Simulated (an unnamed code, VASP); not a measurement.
**In2Se in two plane-wave programs**

Aim: how closely do two programs agree when they are given the same cell, functional and k mesh? The cell is generated by rule, not measured, and may not be a known phase. The cell is taken from a series of runs on this material, whose earlier steps may have relaxed, scaled, displaced or heated it; both programs get it as it stands.

Calculated with the unnamed code; plane waves, with VASP 6.6.1 beside it; PBEsol.

The structure was built from a prototype and need not be the compound's stable phase.

## Step 1: Set-up

Symmetry: Pccm, No. 49, orthorhombic system. Conventional cell: a = 6.628 Å, b = 9.374 Å, c = 9.374 Å, α = 90.00°, β = 90.00°, γ = 90.00°. Nearest to Se lie 4 In at 2.81 to 2.94 Å. In has 2 Se at 2.94 Å nearest. Nearest to In lie 2 Se at 2.81 Å. In has 2 Se at 2.87 Å nearest. Farther neighbours and most contacts between anions are not listed.

## Step 2: VASP: single point, PBEsol, pair 1

A single point takes one fixed geometry, so differences don't come from the geometry; what else differs is listed under the comparison.

Lines of VASP's logs that name or quote its potential files are left out.

INCAR reads:

```
SYSTEM = In2Se
PREC = Accurate
ENCUT = 500
EDIFF = 1E-06
NELM = 120
ISMEAR = 1
SIGMA = 0.2
LREAL = .FALSE.
ALGO = Normal
GGA = PS
NBANDS = 79
LORBIT = 11
LWAVE = .FALSE.
LCHARG = .FALSE.
ISIF = 2
LASPH = .TRUE.
GGA_COMPAT = .FALSE.
KPAR = 2
```

POSCAR reads:

```
In2Se
1.0
   -6.6284302234      0.0000000000      0.0000000000
    0.0000000000     -6.6284302234     -6.6284302234
    0.0000000000     -6.6284302234      6.6284302234
Se In
4 8
Direct
    0.0000000000      0.5085342292      0.5000000000
    0.0000000000      0.9914657708      0.0000000000
    0.5000000000      0.9914657708      0.5000000000
    0.5000000000      0.5085342292      0.0000000000
    0.7500000000      0.2500000000      0.5000000000
    0.7500000000      0.7500000000      0.0000000000
    0.2500000000      0.0062204558      0.2500000000
    0.2500000000      0.4937795442      0.7500000000
    0.2500000000      0.0062204558      0.7500000000
    0.2500000000      0.4937795442      0.2500000000
    0.7500000000      0.7500000000      0.5000000000
    0.7500000000      0.2500000000      0.0000000000
```

KPOINTS reads:

```
Automatic mesh
0
Gamma
6 4 4
0 0 0
```

The projector-augmented-wave data sets are Se and In_d (PBE family, release 64).

On the command line:

```sh
$ mpirun -np 2 vasp_std
```

Numbers of over 12 decimals in the logs are rounded to 6 here.

The program printed:

```text
[banner, memory and clock lines left out]
running    2 mpi-ranks, on    1 nodes
 distrk:  each k-point on    1 cores,    2 groups
 distr:  one band on    1 cores,    1 groups

 POSCAR found type information on POSCAR SeIn
 POSCAR found :  2 types and      12 ions
|                                                                             |
|               ----> ADVICE to this user running VASP <----                  |
|                                                                             |
|     You enforced a specific xc type in the INCAR file but a different       |
|     [... a line on the potential file left out ...]
|     I HOPE YOU KNOW WHAT YOU ARE DOING!                                     |
|                                                                             |

 LDA part: xc-table for (Slater+PW92), standard interpolation
 POSCAR, INCAR and KPOINTS ok, starting setup
 FFT: planning ... GRIDC
 FFT: planning ... GRID_SOFT
 FFT: planning ... GRID
 WAVECAR not read
 entering main loop
       N       E                     dE             d eps       ncg     rms          rms(c)
DAV:   1     0.120742925341E+04    0.12074E+04   -0.53973E+04  5688   0.158E+03
DAV:   2     0.139692325664E+03   -0.10677E+04   -0.10385E+04  5728   0.416E+02
DAV:   3    -0.216218884535E+02   -0.16131E+03   -0.15309E+03  6766   0.182E+02
DAV:   4    -0.366428223173E+02   -0.15021E+02   -0.14529E+02  6728   0.525E+01
DAV:   5    -0.372757158162E+02   -0.63289E+00   -0.63119E+00  6813   0.104E+01    0.941E+00
DAV:   6    -0.334482778059E+02    0.38274E+01   -0.60438E+00  7352   0.132E+01    0.476E+00
DAV:   7    -0.336300699480E+02   -0.18179E+00   -0.38523E+00  7205   0.482E+00    0.256E+00
DAV:   8    -0.335659915364E+02    0.64078E-01   -0.63903E-01  7411   0.322E+00    0.161E+00
DAV:   9    -0.335902891983E+02   -0.24298E-01   -0.41797E-01  7718   0.320E+00    0.134E+00
DAV:  10    -0.335252605326E+02    0.65029E-01   -0.76104E-02  7911   0.141E+00    0.682E-01
DAV:  11    -0.335235073899E+02    0.17531E-02   -0.30801E-02  7997   0.522E-01    0.321E-01
DAV:  12    -0.335246616148E+02   -0.11542E-02   -0.22741E-03  6195   0.211E-01    0.171E-01
DAV:  13    -0.335241260387E+02    0.53558E-03   -0.32675E-03  7424   0.242E-01    0.922E-02
DAV:  14    -0.335241810360E+02   -0.54997E-04   -0.65351E-04  6288   0.833E-02    0.116E-01
DAV:  15    -0.335243039758E+02   -0.12294E-03   -0.74496E-05  7884   0.423E-02    0.119E-01
DAV:  16    -0.335240786648E+02    0.22531E-03   -0.42758E-04  6681   0.966E-02    0.981E-02
DAV:  17    -0.335240737817E+02    0.48831E-05   -0.10008E-04  6616   0.571E-02    0.714E-02
DAV:  18    -0.335240725261E+02    0.12555E-05   -0.44496E-06  6032   0.105E-02    0.681E-02
DAV:  19    -0.335240750175E+02   -0.24914E-05   -0.35944E-07  3523   0.701E-03    0.716E-02
DAV:  20    -0.335240698442E+02    0.51733E-05   -0.44865E-07  3523   0.589E-03    0.668E-02
DAV:  21    -0.335240705121E+02   -0.66791E-06   -0.21754E-07  3530   0.322E-03
   1 F= -.33524071E+02 E0= -.33523763E+02  d E =-.922599E-03
```

OUTCAR, selected parts (step 2):

```text
ion  position               nearest neighbor table
   1  0.000  0.509  0.500-  11 2.81  10 2.87   8 2.87   5 2.94
   2  0.000  0.991  0.000-   6 2.81   7 2.87   9 2.87  12 2.94
   3  0.500  0.991  0.500-  11 2.81   9 2.87   7 2.87   5 2.94
   4  0.500  0.509  0.000-   6 2.81   8 2.87  10 2.87  12 2.94
   5  0.750  0.250  0.500-   1 2.94   3 2.94
   6  0.750  0.750  0.000-   2 2.81   4 2.81
   7  0.250  0.006  0.250-   2 2.87   3 2.87
   8  0.250  0.494  0.750-   1 2.87   4 2.87
   9  0.250  0.006  0.750-   2 2.87   3 2.87
  10  0.250  0.494  0.250-   1 2.87   4 2.87
  11  0.750  0.750  0.500-   1 2.81   3 2.81
  12  0.750  0.250  0.000-   2 2.94   4 2.94

  LATTYP: Found a simple tetragonal cell.
 ALAT       =     9.3740159192
 C/A-ratio  =     0.7071067812

 Subroutine GETGRP returns: Found  8 space group operations
 (whereof  2 operations were pure point group operations)

The static configuration has the point symmetry C_1h.
 The point group associated with its full space group is D_2h.

 Found     36 irreducible k-points:

   k-points           NKPTS =     36   k-points in BZ     NKDIM =     36   number of bands    NBANDS=     79

   dimension x,y,z NGX =    48 NGY =   70 NGZ =   70
   dimension x,y,z NGXF=    96 NGYF=  140 NGZF=  140

   ENCUT  =  500.0 eV  36.75 Ry    6.06 a.u.  12.09 17.09 17.09*2*pi/ulx,y,z

   NELECT =     128.0000    total number of electrons

 k-points in reciprocal lattice and weights: Automatic mesh
   0.00000000  0.00000000  0.00000000       0.010
   0.16666667  0.00000000  0.00000000       0.021
   0.33333333  0.00000000  0.00000000       0.021
   0.50000000  0.00000000  0.00000000       0.010
   0.00000000  0.25000000  0.00000000       0.021
   0.00000000  0.00000000  0.25000000       0.021
   0.16666667  0.25000000  0.00000000       0.042
   0.16666667  0.00000000  0.25000000       0.042
   0.33333333  0.25000000  0.00000000       0.042
[...]
0.33333333  0.50000000  0.50000000       0.021
   0.50000000  0.50000000  0.50000000       0.010

 average (electrostatic) potential at core
       1 -56.2101       2 -56.2101       3 -56.2101       4 -56.2101       5 -99.5616
       6 -99.5275       7 -99.5223       8 -99.5223       9 -99.5223      10 -99.5223
      11 -99.5275      12 -99.5616

 E-fermi :   1.5307

 k-point     1 :       0.0000    0.0000    0.0000
  band No.  band energies     occupation
    ...
     59      -0.2106      2.00000
     60       0.9234      2.00015
     61       0.9626      2.00044
     62       1.1707      2.02887
     63       1.2602      2.06671
     64       1.6016      0.43973
     65       1.6065      0.40677
     66       1.6868      0.03024
     67       2.6362     -0.00000
     68       2.6648     -0.00000
    ...

 k-point     2 :       0.1667    0.0000    0.0000
  band No.  band energies     occupation
    ...
     62       1.3457      2.03105
     63       1.3565      2.01200
     64       1.5040      1.22371
     65       1.5217      1.07565
     66       1.5375      0.94230
     67       2.4755     -0.00000
     68       2.5021     -0.00000
     69       2.6105     -0.00000
     70       3.2120     -0.00000
     71       3.5925     -0.00000
    ...

 k-point     3 :       0.3333    0.0000    0.0000
  band No.  band energies     occupation
    ...
     61       1.2553      2.06515
     62       1.3478      2.02773
     63       1.3834      1.94380
     64       1.4541      1.59820
     65       1.5922      0.50548
     66       1.8938     -0.02769
     67       2.1691     -0.00006
     68       2.1997     -0.00002
     69       2.2067     -0.00002
     70       2.5914     -0.00000
    ...

  Total       -0.8101522     -0.7836346     -0.7836346     -0.0000000     -0.1651784      0.0000000
  in kB       -2.2285129     -2.1555701     -2.1555701     -0.0000000     -0.4543617      0.0000000
  external PRESSURE =      -2.1798843 kB  Pullay stress =       0.0000000 kB

  energy-cutoff  :      500.00
  volume of cell :      582.45
      direct lattice vectors                 reciprocal lattice vectors
    -6.628430223  0.000000000  0.000000000    -0.150865283  0.000000000  0.000000000
     0.000000000 -6.628430223 -6.628430223     0.000000000 -0.075432641 -0.075432641
     0.000000000 -6.628430223  6.628430223     0.000000000 -0.075432641  0.075432641

 POSITION                                       TOTAL-FORCE (eV/Angst)
 -----------------------------------------------------------------------------------
      0.00000     -6.68500     -0.05657         0.044093     -0.105447     -0.105447
      0.00000     -6.57186     -6.57186         0.044093      0.105447      0.105447
     -3.31422     -9.88608     -3.25765        -0.044093      0.105447      0.105447
     -3.31422     -3.37078     -3.37078        -0.044093     -0.105447     -0.105447
     -4.97132     -4.97132      1.65711         0.000000      0.000000     -0.000000
     -4.97132     -4.97132     -4.97132        -0.000000      0.000000     -0.000000
     -1.65711     -1.69834      1.61588         0.000000     -0.164749     -0.164749
     -1.65711     -8.24431      1.69834         0.000000      0.164749      0.164749
     -1.65711     -5.01255      4.93009         0.000000     -0.164749     -0.164749
     -1.65711     -4.93009     -1.61588         0.000000      0.164749      0.164749
     -4.97132     -8.28554     -1.65711        -0.000000      0.000000     -0.000000
     -4.97132     -1.65711     -1.65711         0.000000      0.000000     -0.000000
 -----------------------------------------------------------------------------------
    total drift:                               -0.000000      0.000000      0.000000

  FREE ENERGIE OF THE ION-ELECTRON SYSTEM (eV)
  ---------------------------------------------------
  free  energy   TOTEN  =       -33.5240705121 eV

  energy  without entropy=      -33.5231479128  energy(sigma->0) =      -33.52376298

 total charge
# of ion       s       p       d       tot
------------------------------------------
    1        1.492   2.279   0.019   3.790
    2        1.492   2.279   0.019   3.790
    3        1.492   2.279   0.019   3.790
    4        1.492   2.279   0.019   3.790
    5        1.141   0.244   9.850  11.235
    6        1.108   0.294   9.855  11.257
    7        1.129   0.265   9.852  11.246
    8        1.129   0.265   9.852  11.246
    9        1.129   0.265   9.852  11.246
   10        1.129   0.265   9.852  11.246
   11        1.108   0.294   9.855  11.257
   12        1.141   0.244   9.850  11.235
--------------------------------------------------
tot         14.982  11.253  78.893 105.128

[... 3 further parts left out ...]
```

The run ends at a pressure of -0.22 GPa, with forces up to 0.23 eV/Å.

## Step 3: unnamed code: single point, PBEsol, pair 1

The unnamed code runs on its default PAW (the set named soft_2) files.

The same cell, functional, mesh and smearing now go to the unnamed code, which takes its cutoff from its data sets.

input.yaml reads:

```yaml
crystal:
  lattice:
    - [-6.6284302234, 0.0, 0.0]
    - [0.0, -6.6284302234, -6.6284302234]
    - [0.0, -6.6284302234, 6.6284302234]
  atoms:
    - { symbol: Se, position: [0.0, 0.5085342292, 0.5] }
    - { symbol: Se, position: [0.0, -0.0085342292, 0.0] }
    - { symbol: Se, position: [0.5, -0.0085342292, 0.5] }
    - { symbol: Se, position: [0.5, 0.5085342292, 0.0] }
    - { symbol: In, position: [0.75, 0.25, 0.5] }
    - { symbol: In, position: [0.75, 0.75, 0.0] }
    - { symbol: In, position: [0.25, 0.0062204558, 0.25] }
    - { symbol: In, position: [0.25, 0.4937795442, 0.75] }
    - { symbol: In, position: [0.25, 0.0062204558, 0.75] }
    - { symbol: In, position: [0.25, 0.4937795442, 0.25] }
    - { symbol: In, position: [0.75, 0.75, 0.5] }
    - { symbol: In, position: [0.75, 0.25, 0.0] }
kpoints:
  mp_grid: { grid: [6, 4, 4] }
hamiltonian:
  xc: pbesol
scf:
  occupations: { method: methfessel_paxton, width: 0.2 }
output:
  forces: true
  stress: true
  eigenvalues: true
```

On the command line:

```sh
$ dft run input.yaml --threads 8 --pin off --max-ram 14336MiB --backend cpu --events-out ev --progress --plain --runs-dir out
```

The program printed:

```text
Engine: dft, aarch64-unknown-linux-gnu
Pseudopotentials: kind: paw
Pseudopotential: Se, paw, valence charge 16, recommended cutoff 420 eV (normal), Se.paw
Pseudopotential: In, paw, valence charge 13, recommended cutoff 420 eV (normal), In.paw
Functional definition: PBEsol
  exchange = pbesol_x
  correlation = pbesol_c
Crystal: 12 atoms, lattice volume = 582.455 Å³
Basis set: ecut = 420 eV, 11407 PW (Γ), exchange–correlation on 90×128×128 points (8 copies of the dense FFT grid, shifted against one another)
Bands: 101, of which v1, the nominal top of the filled ones, is band 84 counted from 1 (83 counted from 0)
Symmetry: 8 space group operations
Space group: Pccm (ITA 49), of the structure as read, at distance tolerance 8.4e-5 Å
k-points: 36 of 96
Non-local potential: Se, projectors of the file, l = 0: 2, l = 1: 2, l = 2: 3, l = 3: 1
Non-local potential: In, projectors of the file, l = 0: 2, l = 1: 2, l = 2: 2, l = 3: 2
PAW form: soft (Blöchl's): semilocal exchange-correlation on the pseudo side does not see the compensation charge
PAW frozen core: Se, regenerated for the run's functional, and the local potential with it (the file was generated under x = pbe(κ = 0.804, μ = 0.219515), c = pbe(β = 0.066725))
PAW frozen core: In, regenerated for the run's functional, and the local potential with it (the file was generated under x = pbe(κ = 0.804, μ = 0.219515), c = pbe(β = 0.066725))
PAW one-centre angular grid: Se, 590 points (default); XC on 64 Gauss nodes
PAW one-centre angular grid: In, 590 points (default); XC on 64 Gauss nodes
Initial density: superposition of atomic densities (neutral atoms: chi_scale 0, normalization atom), corrected by the library's trained network
Initial wavefunctions: pseudopotential atomic-orbital guess
Functional: x = pbesol(κ = 0.804, μ = 0.123457), c = pbesol(β = 0.046)
SCF iter   1: F=—  HF=-65894.353832 eV  |F-HF|=—  |Δ(HF+E_count)|=         —  Δρ=4.80e-3  dr2=3.80e-1  ethr=1.77e-3  ⟨swp⟩=6.2  Hψ=12922  notcnv=0
preconditioner: auto → LDOS  [metal: Δε(μ)=0.014 eV  Ē_g=12.664 eV  σ=0.200 eV  W_gap=0.06  n_scr=104 (ndim 8)  ℏωp=17.4 eV  f_vac=0.171  D(μ)=9.91/eV (n_scr^D=46)  β→1.0]
SCF iter   2: F=—  HF=-65894.312568 eV  |F-HF|=—  |Δ(HF+E_count)|=   4.13e-2  S|Δr|=    0.00e0  Δρ=2.00e-3  dr2=3.31e-2  ethr=2.26e-4  ⟨swp⟩=2.0  Hψ=4633  notcnv=0  defer=1
SCF iter   3: F=—  HF=-65894.312502 eV  |F-HF|=—  |Δ(HF+E_count)|=   6.61e-5  S|Δr|=    0.00e0  Δρ=1.23e-3  dr2=1.65e-2  ethr=1.97e-5  ⟨swp⟩=2.1  Hψ=5712  notcnv=0  defer=1
SCF iter   4: F=—  HF=-65894.309394 eV  |F-HF|=—  |Δ(HF+E_count)|=   3.11e-3  S|Δr|=    0.00e0  Δρ=3.03e-4  dr2=1.49e-3  ethr=9.85e-6  ⟨swp⟩=2.0  Hψ=5682  notcnv=0  defer=1
SCF iter   5: F=—  HF=-65894.309150 eV  |F-HF|=—  |Δ(HF+E_count)|=   2.44e-4  S|Δr|=    0.00e0  Δρ=1.10e-4  dr2=1.50e-4  ethr=8.87e-7  ⟨swp⟩=2.0  Hψ=5442  notcnv=0  defer=1
SCF iter   6: F=—  HF=-65894.309134 eV  |F-HF|=—  |Δ(HF+E_count)|=   1.54e-5  S|Δr|=    0.00e0  Δρ=5.59e-5  dr2=4.94e-5  ethr=8.92e-8  ⟨swp⟩=2.0  Hψ=5705  notcnv=0  defer=1
SCF iter   7: F=—  HF=-65894.309263 eV  |F-HF|=—  |Δ(HF+E_count)|=   1.28e-4  S|Δr|=    0.00e0  Δρ=1.74e-5  dr2=3.20e-6  ethr=2.94e-8  ⟨swp⟩=2.0  Hψ=5442  notcnv=0  defer=1
SCF iter   8: F=—  HF=-65894.309263 eV  |F-HF|=—  |Δ(HF+E_count)|=   3.38e-7  S|Δr|=    0.00e0  Δρ=4.78e-6  dr2=2.64e-7  ethr=1.91e-9  ⟨swp⟩=2.0  Hψ=5539  notcnv=0  defer=1
SCF iter   9: F=-65894.309263 eV  HF=-65894.309263 eV  |F-HF|=5.94e-8  |Δ(HF+E_count)|=   2.91e-8  S|Δr|=    0.00e0  Δρ=2.73e-6  dr2=6.29e-8  ethr=5.95e-11  ⟨swp⟩=10.4  Hψ=14965  notcnv=0
SCF 1 converged in 9 iterations: F = -65894.309263 eV  dr2 = 6.29e-8
  greatest PAW one-centre occupation: 1.000 electrons in one spin orbital (limit 2), on the Se atom at site 2 (counted from 0), in its partial waves of l = 2
SCF converged after 9 iterations
Stability not checked: this state was not tested for a lower state beside it, because cold or Methfessel-Paxton smearing, or corrected tetrahedra, fill the levels in a way that the test cannot read (fill_not_monotonic; see scf.lower_state_search)
Free energy (F): -65894.309263 eV
Harris-Foulkes:  -65894.309263 eV  (|F-HF|=5.94e-8)
Internal energy: -65894.308299 eV  (E = F + TS)
E sigma→0 (E₀):  -65894.309022 eV
Entropy (-TS):   -0.000964 eV (-0.080 meV/atom)
Fermi energy:    3.306106 eV
--- Per-component energies (eV) ---
  E_band       = -2705.204202
  E_kinetic    = 2384.035618
  E_local      = -25812.507603  (includes V_loc(G=0)·N_el)
  E_nonlocal   = 567.207815
  E_hartree    = 11411.558905
  E_xc         = -2116.624530
  E_vxc        = -1180.852015  (∫ρ·V_xc dr)
  E_paw        = -40103.398947  (= ΣΔE_a)
  E_vpaw       = -1486.230732  (= ΣTr[D̂ρ^β])
  E_aug_tail   = -0.002165  (compensation charges beyond the density's cutoff)
  E_ewald      = -12230.498414
  E_core_change = 5.921022  (= ΣΔE_core)
  E_smearing   = -0.000964  (= −TS)
  E_closure    = 0.000000  (closes the sum)
  Σ components = -65894.309263   (vs F -65894.309263, Δ=0.00e0)
--- Forces (eV/Å), atoms counted from 1 ---
  atom   1  Se     0.04344976    -0.10580253    -0.10580253
  atom   2  Se     0.04344976     0.10580253     0.10580253
  atom   3  Se    -0.04344976     0.10580253     0.10580253
  atom   4  Se    -0.04344976    -0.10580253    -0.10580253
  atom   5  In     0.00000000     0.00000000     0.00000000
  atom   6  In     0.00000000     0.00000000     0.00000000
  atom   7  In     0.00000000    -0.16525284    -0.16525284
  atom   8  In     0.00000000     0.16525284     0.16525284
  atom   9  In     0.00000000    -0.16525284    -0.16525284
  atom  10  In     0.00000000     0.16525284     0.16525284
  atom  11  In     0.00000000     0.00000000    -0.00000000
  atom  12  In     0.00000000     0.00000000     0.00000000
  max |Σ_I F_I| component: 1.73e-17 eV/Å
--- Stress (GPa, compression-positive) ---
       -0.125912      -0.000000      -0.000000
       -0.000000      -0.114501      -0.044046
        0.000000      -0.044046      -0.114501
  P = ⅓ Tr σ = -0.1183 GPa (-1.183 kbar)
--- Band table (eV; the first three rows and the last of 36) ---
  k-point 0: bands = [... 80 lower, 2.7377, 2.9468, 3.0369, 3.3762, 3.3811, 3.4620, 4.4108, 4.4396, ... 13 higher]
  k-point 1: bands = [... 80 lower, 2.7892, 3.0835, 3.1376, 3.2003, 3.3247, 3.3582, 4.2043, 4.2080, ... 13 higher]
  k-point 2: bands = [... 80 lower, 2.8556, 2.8556, 3.2184, 3.2184, 3.5117, 3.5117, 3.7060, 3.7060, ... 13 higher]
  k-point 35: bands = [... 80 lower, 2.6728, 2.6728, 2.9399, 2.9399, 4.3272, 4.3272, 4.4753, 4.4753, ... 13 higher]
```

It took 14 s on 8 threads of Arm Neoverse V2, shared host; peak memory 3.3 GiB.

The run ends at a pressure of -0.12 GPa, with forces up to 0.23 eV/Å.

## Step 4: Comparison

Known differences besides the potentials themselves: the data sets hold 168 valence electrons in the unnamed code (on its default PAW (the set named soft_2) files) and 128 in VASP; the cutoff is 420 eV in the unnamed code and 500 eV in VASP; the unnamed code makes its cores anew for this functional, VASP keeps those of its PBE data sets. Total energies have different zeros and are not compared.

Compared:

| quantity | unnamed code | VASP | difference |
| --- | --- | --- | --- |
| pressure (GPa) | -0.12 | -0.22 | +0.10 |

Forces on 8 of the 12 atoms, those with the largest forces and the largest differences (eV/Å; atoms numbered as in POSCAR):

| atom | unnamed code x, y, z | VASP x, y, z |
| --- | --- | --- |
| Se1 | 0.043, -0.106, -0.106 | 0.044, -0.105, -0.105 |
| Se2 | 0.043, 0.106, 0.106 | 0.044, 0.105, 0.105 |
| Se3 | -0.043, 0.106, 0.106 | -0.044, 0.105, 0.105 |
| Se4 | -0.043, -0.106, -0.106 | -0.044, -0.105, -0.105 |
| In7 | 0.000, -0.165, -0.165 | 0.000, -0.165, -0.165 |
| In8 | 0.000, 0.165, 0.165 | 0.000, 0.165, 0.165 |
| In9 | 0.000, -0.165, -0.165 | 0.000, -0.165, -0.165 |
| In10 | 0.000, 0.165, 0.165 | 0.000, 0.165, 0.165 |

The forces differ by 0.4 meV/Å r.m.s., which is 0.4 % of the r.m.s. force of 0.093 eV/Å (both taken over all components). VASP's last cycles still show a density residual of 7e-03, so its state may not be settled.

(Continued in part 2 of 2.)

[Lines on the potential files, build, host, timing and source positions are cut from VASP's logs without a mark.]

[Logs are printed without paths, hosts, clocks, repeated set-up lines and the standing remarks that a program may print on its own settings, such as how far it seeks lower states.]

[Hosts, paths, dates, database ids (printed as entryN), source tags and the programs' standing remarks are cut or masked in the printed files.]

[VASP runs that did not converge can be left out without a line of their own.]
